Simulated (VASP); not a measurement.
# TiCuSi in VASP: single point with PBE

Aim: the single point of TiCuSi with PBE.

Everything below comes from runs of VASP 6.6.1. Logs are shortened: lines on timing, memory, paths and dates and some standing lists are left out, and cuts for length are marked.

### Step 1. The cell of the first run

The cell holds a disordered packing, 21 atoms: a = 6.833 Å, b = 6.777 Å, c = 6.549 Å, α = 89.00°, β = 90.68°, γ = 87.48°.

### Step 2. Single point, PBE

INCAR

```
  ALGO = Normal
  EDIFF = 1E-6
  ENCUT = 520
  GGA = PE
  GGA_COMPAT = False
  ISIF = 2
  ISMEAR = -1
  ISYM = 0
  LASPH = True
  LCHARG = False
  LREAL = False
  LWAVE = False
  NBANDS = 110
  NELM = 120
  PREC = Accurate
  SIGMA = 0.1543
```

KPOINTS

```
Automatic mesh
0
Gamma
  1 1 1
  0.25 0.25 0.25
```

POSCAR

```
TiCuSi
1.0
    6.8314780000      0.1496480000     -0.0401770000
    0.1496480000      6.7751740000      0.0582970000
   -0.0401770000      0.0582970000      6.5483640000
Ti Si Cu
7 7 7
Direct
    0.4615607067      0.7329692588      0.0696965251
    0.3134717522      0.3994300350      0.5124893457
    0.0194707685      0.5811466533      0.1258820021
    0.7004733653      0.1725769517      0.0947850791
    0.4244632412      0.9910047044      0.3922434761
    0.6400023271      0.4864133820      0.3123082242
    0.7504222070      0.2348503622      0.6036459857
    0.7868699794      0.4780428772      0.9156013028
    0.4770103121      0.3810494744      0.8411216606
    0.1584451242      0.7958777886      0.4312143556
    0.3258159922      0.3143902086      0.1630945230
    0.7969102649      0.9425443561      0.8393563576
    0.1186557171      1.0716447362      0.6544394230
    0.9498363072      0.5495612841      0.5322842162
    0.5488678836      0.7398483132      0.6507875750
    0.8176553568      0.8680029303      0.3078996483
    0.1559743294      0.6832534795      0.7696372640
    0.0018565611      0.2364151712      0.3106034264
    0.1495098490      0.9730595170      0.0746112169
    0.1347728954      0.3004774150      0.8751005348
    0.4056086612      0.0608606662      0.8489265632
```

Potentials or basis: VASP PAW PBE potentials, release 64 (Ti_sv, Si, Cu).

Run with:

```console
cat potpaw_PBE.64/Ti_sv/POTCAR potpaw_PBE.64/Si/POTCAR potpaw_PBE.64/Cu/POTCAR > POTCAR
mpirun -np 1 vasp_std > vasp.out
```

OUTCAR:

```text
EDIFF = 1E-6
   ENCUT = 520
   GGA = PE
   ISIF = 2
   ISMEAR = -1
   ISYM = 0
   LASPH = True
   LREAL = False
   NELM = 120
   PREC = Accurate

 ion  position               nearest neighbor table
   1  0.462  0.733  0.070-   6 2.55  19 2.63  21 2.64   5 2.77  15 2.81   9 2.84   8 2.95
   2  0.313  0.399  0.512-  11 2.37   9 2.41  14 2.65   6 2.68  20 2.77  17 2.77  18 2.77  13 2.79
                            10 2.88
   3  0.019  0.581  0.126-   8 2.23  17 2.62  18 2.62  20 2.64  16 2.64  10 2.68  11 2.71  14 2.72
                            19 2.85
   4  0.700  0.173  0.095-  12 2.39   8 2.46  18 2.54  16 2.56   9 2.60   6 2.60  21 2.71  11 2.74

   5  0.424  0.991  0.392-  10 2.31  15 2.50  11 2.69  13 2.76   1 2.77  19 2.79  16 2.84
   6  0.640  0.486  0.312-   1 2.55   4 2.60  14 2.60   7 2.62  11 2.67   2 2.68   8 2.80
   7  0.750  0.235  0.604-  12 2.50  18 2.59   9 2.62   6 2.62  14 2.62   8 2.66  13 2.72
   8  0.787  0.478  0.916-   3 2.23   9 2.29   4 2.46  20 2.64   7 2.66   6 2.80  14 2.80  15 2.89
                             1 2.95
   9  0.477  0.381  0.841-  21 2.24   8 2.29  11 2.40   2 2.41  20 2.44   4 2.60   7 2.62  15 2.78
                             1 2.84  17 2.96
  10  0.158  0.796  0.431-   5 2.31  17 2.33  14 2.33  13 2.40  16 2.48  19 2.61   3 2.68   2 2.88

  11  0.326  0.314  0.163-  20 2.29   2 2.37   9 2.40  18 2.50   6 2.67   5 2.69   3 2.71  19 2.72
                             4 2.74  21 2.75
  12  0.797  0.943  0.839-   4 2.39   7 2.50  15 2.55  13 2.69  21 2.76  19 2.86
  13  0.119  0.072  0.654-  20 2.14  21 2.32  10 2.40  18 2.60  12 2.69   7 2.72  17 2.73   5 2.76
                             2 2.79  19 2.82
  14  0.950  0.550  0.532-  17 2.31  10 2.33   6 2.60  18 2.61   7 2.62   2 2.65  16 2.71   3 2.72
                             8 2.80
  15  0.549  0.740  0.651-   5 2.50  12 2.55  21 2.70   9 2.78   1 2.81   8 2.89
  16  0.818  0.868  0.308-  10 2.48   4 2.56   3 2.64  14 2.71   5 2.84
  17  0.156  0.683  0.770-  14 2.31  10 2.33   3 2.62  20 2.68  13 2.73   2 2.77   9 2.96
  18  0.002  0.236  0.311-  11 2.50   4 2.54  19 2.56   7 2.59  13 2.60  14 2.61   3 2.62   2 2.77

  19  0.150  0.973  0.075-  21 2.39  20 2.55  18 2.56  10 2.61   1 2.63  11 2.72   5 2.79  13 2.82
                             3 2.85  12 2.86
  20  0.135  0.300  0.875-  13 2.14  11 2.29  21 2.42   9 2.44  19 2.55   3 2.64   8 2.64  17 2.68
                             2 2.77
  21  0.406  0.061  0.849-   9 2.24  13 2.32  19 2.39  20 2.42   1 2.64  15 2.70   4 2.71  11 2.75
                            12 2.76

IMPORTANT INFORMATION: All symmetrisations will be switched off!
NOSYMM: (Re-)initialisation of all symmetry stuff for point group C_1.

----------------------------------------------------------------------------------------

                                     Primitive cell

  volume of cell :     302.9059

  direct lattice vectors                    reciprocal lattice vectors
     6.831478000  0.149648000 -0.040177000     0.146457700 -0.003242894  0.000927450
     0.149648000  6.775174000  0.058297000    -0.003242894  0.147680797 -0.001334629
    -0.040177000  0.058297000  6.548364000     0.000927450 -0.001334629  0.152727470

  length of vectors
     6.833234986  6.777077231  6.548746736     0.146496534  0.147722427  0.152736117

  position of ions in fractional coordinates (direct lattice)
     0.461560707  0.732969259  0.069696525
     0.313471752  0.399430035  0.512489346
     0.019470768  0.581146653  0.125882002
     0.700473365  0.172576952  0.094785079
     0.424463241  0.991004704  0.392243476
     0.640002327  0.486413382  0.312308224
[... 13 lines left out ...]
     0.134772895  0.300477415  0.875100535
     0.405608661  0.060860666  0.848926563

  ion indices of the primitive-cell ions
   primitive index   ion index
                 1           1
                 2           2
                 3           3
                 4           4
                 5           5
                 6           6
[... 13 lines left out ...]
                20          20
                21          21

----------------------------------------------------------------------------------------

 KPOINTS: Automatic mesh

Automatic generation of k-mesh.
 Grid dimensions read from file:
 generate k-points for:    1    1    1

 Generating k-lattice:

  Cartesian coordinates                     Fractional coordinates (reciprocal lattice)
     0.146457700 -0.003242894  0.000927450     1.000000000  0.000000000 -0.000000000
    -0.003242894  0.147680797 -0.001334629     0.000000000  1.000000000  0.000000000
     0.000927450 -0.001334629  0.152727470     0.000000000  0.000000000  1.000000000

  Length of vectors
     0.146496534  0.147722427  0.152736117

  Shift w.r.t. Gamma in fractional coordinates (k-lattice)
     0.250000000  0.250000000  0.250000000

 Subroutine IBZKPT returns following result:
 ===========================================

 Found      1 irreducible k-points:

 Following reciprocal coordinates:
            Coordinates               Weight
  0.250000  0.250000  0.250000      2.000000
   k-points           NKPTS =      1   k-points in BZ     NKDIM =      1   number of bands    NBANDS=    110
   number of dos      NEDOS =    301   number of ions     NIONS =     21
   total plane-waves  NPLWV = 135000
   dimension x,y,z NGX =    54 NGY =   50 NGZ =   50
   dimension x,y,z NGXF=   108 NGYF=  100 NGZF=  100
   ions per type =               7   7   7
   NGX,Y,Z   is equivalent  to a cutoff of  13.14, 12.27, 12.69 a.u.
   NGXF,Y,Z  is equivalent  to a cutoff of  26.28, 24.53, 25.39 a.u.
 SYSTEM =  unknown system
   PREC   = accura    normal or accurate (medium, high low for compatibility)
   ISTART =      0    job   : 0-new  1-cont  2-samecut
   ICHARG =      2    charge: 1-file 2-atom 10-const
   ISPIN  =      1    spin polarized calculation?
   LNONCOLLINEAR =      F non collinear calculations
   LSORBIT =      F    spin-orbit coupling
   LASPH  =      T    aspherical Exc in radial PAW
   ENCUT  =  520.0 eV  38.22 Ry    6.18 a.u.  12.71 12.60 12.18*2*pi/ulx,y,z
   NELM   =    120;   NELMIN=  2; NELMDL= -5     # of ELM steps
   EDIFF  = 0.1E-05   stopping-criterion for ELM
   LREAL  =      F    real-space projection
   EDIFFG = 0.1E-04   stopping-criterion for IOM
   NSW    =      0    number of steps for IOM
   IBRION =     -1    ionic relax: 0-MD 1-quasi-New 2-CG
   NFREE  =      0    steps in history (QN), initial steepest desc. (CG)
   ISIF   =      2    stress and relaxation
   ISYM   =      0    0-nonsym 1-usesym 2-fastsym
   POTIM  = 0.5000    time-step for ionic-motion
   TEBEG  =    0.0;   TEEND  =   0.0 temperature during run
   PSTRESS=    0.0 pullay stress
   NELECT =     189.0000    total number of electrons
   NUPDOWN=      -1.0000    fix difference up-down
   EMIN   =  10.00;   EMAX   =-10.00  energy-range for DOS
   EFERMI =   0.00;   METHOD = LEGACY
   ISMEAR =    -1;   SIGMA  =   0.15  broadening in eV -4-tet -1-fermi 0-gaus
   EFERMI_NEDOS =   21; number of points for ismear=-14 and -15
   IALGO  =     38    algorithm
   IMIX   =      4    mixing-type and parameters
     AMIX     =   0.40;   BMIX     =  1.00
     AMIX_MAG =   1.60;   BMIX_MAG =  1.00
  volume/ion in A,a.u.               =      14.42        97.34
  Fermi-wavevector in a.u.,A,eV,Ry     =   1.398920  2.643575 26.626286  1.956977
  Thomas-Fermi vector in A             =   2.522030
   LORBIT       =      0    0 simple, 1 ext, 2 COOP (PROOUT), +10 PAW based schemes
   GGA     = PE    functional components
   LHFCALC =     F    Hartree Fock is set to
   AEXX    =    0.0000 exact exchange contribution
   IVDW    =     0    specifies the selected vdW correction
   LEPSILON=     F    determine dielectric tensor
   LRPA    =     F    only Hartree local field effects (RPA)
 non-spin polarized calculation
  energy-cutoff  :      520.00
  volume of cell :      302.91
 maximum number of plane-waves:      8152
 NGX is ok and might be reduce to    50
   NGX = 25   NGY = 25   NGZ = 25

 number of electron     189.0000012 magnetization

 Free energy of the ion-electron system (eV)
  ---------------------------------------------------
  ext. energy  EPLUGINS =         0.00000000
  ---------------------------------------------------
  free energy    TOTEN  =      -118.24667295 eV

  energy without entropy =     -116.93675019  energy(sigma->0) =     -117.59171157

 E-fermi :   8.8273     XC(G=0): -11.6982

 val. band max:        8.6715213348   @ k =   0.2500   0.2500   0.2500
 cond. band min:       8.8405836750   @ k =   0.2500   0.2500   0.2500
 fundamental gap:      0.1690623401
 Fermi energy:         8.8273103016

 k-point     1 :       0.2500    0.2500    0.2500
  band No.  band energies     occupation
      1     -48.1492      2.00000
      2     -47.9301      2.00000
      3     -47.9104      2.00000
      4     -47.8961      2.00000
      5     -47.6886      2.00000
      6     -47.6613      2.00000
[... 98 lines left out ...]
    105      10.0887      0.00056
    106      10.1859      0.00030
 [bands above 106 left out]

------------------------ aborting loop because EDIFF is reached ----------------------------------------

  FORCE on cell =-STRESS in cart. coord.  units (eV):
  Direction    XX          YY          ZZ          XY          YZ          ZX
  --------------------------------------------------------------------------------------
  -------------------------------------------------------------------------------------
  Total        8.3536409      7.8847412     16.3144899      2.0934747      4.6205401      5.7668339
  in kB       44.1853802     41.7052029     86.2931443     11.0731331     24.4396813     30.5028373
  external PRESSURE =      57.3945758 kB  Pullay stress =       0.0000000 kB

 VOLUME and BASIS-vectors are now :
 -----------------------------------------------------------------------------
  energy-cutoff  :      520.00
  volume of cell :      302.91
      direct lattice vectors                 reciprocal lattice vectors
     6.831478000  0.149648000 -0.040177000     0.146457700 -0.003242894  0.000927450
     0.149648000  6.775174000  0.058297000    -0.003242894  0.147680797 -0.001334629
    -0.040177000  0.058297000  6.548364000     0.000927450 -0.001334629  0.152727470

 POSITION                                       TOTAL-FORCE (eV/Angst)
 -----------------------------------------------------------------------------------
      3.26003      5.03913      0.48058         0.328476     -0.504778     -0.313936
      2.18066      2.78300      3.36666        -0.769346      0.448376      1.086931
      0.21492      3.94762      0.85742         1.364387      1.527799      2.345619
      4.80729      1.27959      0.60260        -0.699053     -0.596546      0.752759
      3.03225      6.80062      2.60927         1.817542      1.746215      0.034623
      4.43240      3.40952      2.04775         0.642424      0.777049      0.021919
[... 13 lines left out ...]
      0.93050      2.10697      5.74258        -1.483101      1.859981      0.713319
      2.74591      0.52253      5.54633         1.009418     -0.870106     -0.761969
 -----------------------------------------------------------------------------------
    total drift:                                0.000985      0.000107      0.001307

  FREE ENERGIE OF THE ION-ELECTRON SYSTEM (eV)
  ---------------------------------------------------
  free  energy   TOTEN  =      -118.2466729515 eV

  energy  without entropy=     -116.9367501907  energy(sigma->0) =     -117.59171157
```

Wall time 3.2 min (1 thread of Intel Xeon (Emerald Rapids), shared host); peak memory 0.35 GiB.

Results:

```yaml
Free_energy: -118.2467 eV
Pressure: 5.7 GPa
Largest_force: 3.114 eV/Å
Band_gap_on_the_k_mesh: zero (an odd number of electrons rules out a gap without spin polarisation)
```

Forces in eV/Å, atoms in the order of the input:
```
Ti   0.328 -0.505 -0.314
Ti  -0.769  0.448  1.087
Ti   1.364  1.528  2.346
Ti  -0.699 -0.597  0.753
Ti   1.818  1.746  0.035
Ti   0.642  0.777  0.022
Ti  -0.486 -0.642  0.157
Si  -0.641  0.748 -1.883
Si   0.149  1.548 -0.101
Si  -0.767 -1.017 -1.587
Si   0.159 -0.378 -0.385
Si   0.184 -1.987 -0.295
Si  -0.560 -0.839 -1.850
Si  -0.929 -0.399 -0.242
Cu   0.560 -0.838  0.399
Cu  -0.228 -0.055  0.490
Cu   0.708  0.569  1.025
Cu   0.499 -0.461  0.255
Cu  -0.860 -0.637  0.138
Cu  -1.483  1.860  0.713
Cu   1.009 -0.870 -0.762
```

Levels at points of the mesh, in eV from the Fermi level:
| k point | band 91 | band 92 | band 93 | band 94 | band 95 | band 96 | band 97 | band 98 |
| --- | --- | --- | --- | --- | --- | --- | --- | --- |
| (0.25, 0.25, 0.25) | -0.37 | -0.32 | -0.23 | -0.16 | 0.01 | 0.06 | 0.26 | 0.40 |

Caveat: the k points lie up to 0.96 Å⁻¹ apart, too coarse for converged energies and pressures of a metal; the atoms stand as in a frame of molecular dynamics.

The gap in the log of VASP goes by the Fermi energy; the results here count the filled bands.